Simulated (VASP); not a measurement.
Calculation: r2SCAN meta-GGA, VASP's PBE PAW potentials (set 64) (plane waves; VASP).

VASP input:

File KPOINTS:
```
Automatic mesh
0
G
  10 10 10
0 0 0
```

File POSCAR:
```
K3AuO
1
    5.2243900000     0.0000000000     0.0000000000
    0.0000000000     5.2243900000     0.0000000000
    0.0000000000     0.0000000000     5.2243900000
K Au O
3 1 1
Direct
  0.0000000000   0.5000000000   0.5000000000
  0.5000000000   0.0000000000   0.5000000000
  0.5000000000   0.5000000000   0.0000000000
  0.0000000000   0.0000000000   0.0000000000
  0.5000000000   0.5000000000   0.5000000000
```

INCAR:
```
NEDOS  =  1001
ALGO  =  Normal   # blocked Davidson
NBANDS  =  78
SIGMA  =  0.01
ISMEAR  =  0   # Gaussian
NELM  =  100   # most electronic steps
ENCUT  =  520
CSHIFT  =  0.1
LMAXMIX  =  6   # l cut-off of mixed one-centre charges
LASPH  =  .True.
LOPTICS  =  .True.
EDIFF  =  1E-7
METAGGA  =  R2SCAN
LCHARG  =  .False.
SYSTEM  =  K3AuO
LPEAD  =  .True.
LMIXTAU  =  .True.
LREAL  =  .False.
PREC  =  Accurate
LWAVE  =  .False.
```

POTCAR, in this order: K_sv Au O (PBE.64 set). Program: vasp_std.

The dielectric response may not be converged in the k-mesh; for small gaps it tends to come out too large. Unless said otherwise, spin-orbit coupling is left out, though it shifts the bands of the heavy elements here.

**Question.** Predict the energy per atom (σ→0), band gap (on the k-mesh).

**Answer.** 
```yaml
energy per atom (σ→0): -1520.1 kJ/mol of atoms
band gap (on the k-mesh): 0.71 eV
```

File OSZICAR:
```
...
DAV:  21    -0.787710474954E+02   -0.31098E-04   -0.20635E-05  9352   0.122E-02    0.452E-03
DAV:  22    -0.787710479382E+02   -0.44275E-06   -0.31172E-06 11058   0.479E-03    0.212E-03
DAV:  23    -0.787710489797E+02   -0.10416E-05   -0.53529E-07  9558   0.212E-03    0.159E-03
DAV:  24    -0.787710493226E+02   -0.34290E-06   -0.79804E-08  9424   0.896E-04    0.101E-03
DAV:  25    -0.787710496662E+02   -0.34355E-06   -0.50602E-08  8532   0.807E-04    0.602E-04
DAV:  26    -0.787710497454E+02   -0.79177E-07   -0.15887E-08  8224   0.511E-04
   1 F= -.78771050E+02 E0= -.78771050E+02  d E =-.181733E-32
 imaginary and real dielectric function
```

The structure comes from a computed database's K3AuO entry (Pm-3m); how it stands against other phases isn't given here. The cell was not relaxed at this level.
